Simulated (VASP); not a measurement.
An input for the unnamed code (written as the equivalent of a VASP run, and not itself run):

Unnamed-code input:
```yaml
crystal:
  lattice:
    - [-3.0021540, 3.0021540, 4.8402110]
    - [3.0021540, -3.0021540, 4.8402110]
    - [3.0021540, 3.0021540, -4.8402110]
  atoms:
    - { symbol: Ge, position: [0.7500000, 0.2500000, 0.5000000] }
    - { symbol: Ge, position: [0.0000000, 0.0000000, 0.0000000] }
    - { symbol: Se, position: [0.6370400, 0.6250000, 0.5120400] }
    - { symbol: Se, position: [0.3750000, 0.8870400, 0.0120400] }
    - { symbol: Se, position: [0.1129600, 0.1250000, 0.4879600] }
    - { symbol: Se, position: [0.8750000, 0.3629600, 0.9879600] }
kpoints:
  mp_grid: { grid: [3, 3, 3] }
hamiltonian:
  xc: lda
  pseudopotentials: { kind: paw }
magnetization: { noncollinear: true, spin_orbit: true }
scf:
  occupations: { method: fermi_dirac, width: 0.01 }
  max_iter: 100
output: { forces: true, stress: true, eigenvalues: true }
```

Translate this input to VASP (INCAR, KPOINTS, POSCAR, choice of POTCAR).

This is not unique; one that fits is 
**INCAR**
```
GGA_COMPAT = .FALSE.
LNONCOLLINEAR = .TRUE.
ISIF = 2   # forces and stress, cell fixed
SYSTEM = GeSe2
LASPH = .TRUE.
LORBIT = 11   # lm-projected
ALGO = Normal   # blocked Davidson
LWAVE = .FALSE.
LCHARG = .FALSE.
EDIFF = 1E-6   # SCF stop (eV)
ISMEAR = -1   # Fermi-Dirac
LMAXMIX = 4
NELM = 100
MAGMOM = 0.0 0.0 0.0 0.0 0.0 0.0 0.0 0.0 0.0 0.0 0.0 0.0 0.0 0.0 0.0 0.0 0.0 0.0
SIGMA = 0.01   # width (eV)
LREAL = .FALSE.
LSORBIT = .TRUE.
PREC = Accurate
ENCUT = 300
```

File KPOINTS:
```
K-points
0
gamma
  3 3 3
0 0 0
```

File POSCAR:
```
GeSe2
1
   -3.0021540000     3.0021540000     4.8402110000
    3.0021540000    -3.0021540000     4.8402110000
    3.0021540000     3.0021540000    -4.8402110000
Ge Se
2 4
Direct
  0.7500000000   0.2500000000   0.5000000000
  0.0000000000   0.0000000000   0.0000000000
  0.6370400000   0.6250000000   0.5120400000
  0.3750000000   0.8870400000   0.0120400000
  0.1129600000   0.1250000000   0.4879600000
  0.8750000000   0.3629600000   0.9879600000
```

POTCAR, in this order: Ge_d Se (LDA.64 set). Program: vasp_ncl.

What does not carry over: each code has its own PAW files, so the cut-off isn't converted (ENCUT is set for VASP's; basis.ecutwfc is left out, and the unnamed code then takes the one that its files recommend); the unnamed code stops its SCF on the density residual and VASP on the energy change (EDIFF); the unnamed code's lda is the Perdew-Wang form, while the LDA potentials of VASP carry Perdew-Zunger's.

The structure comes from a computed database's GeSe2 entry (I-42d); how it stands against other phases isn't given here. The cell was not relaxed at this level. The k-mesh is coarse (spacing up to 0.49 per Å, 2π included), so the numbers may not be converged in it. The run is one of a series of settings (GGA_COMPAT = .FALSE., LNONCOLLINEAR = .TRUE., LSORBIT = .TRUE., MAGMOM = 0.0 0.0 0.0 0.0 0.0 0.0 0.0 0.0 0.0 0.0 0.0 0.0 0.0 0.0 0.0 0.0 0.0 0.0, program vasp_ncl against the base run), some of them coarse on purpose.
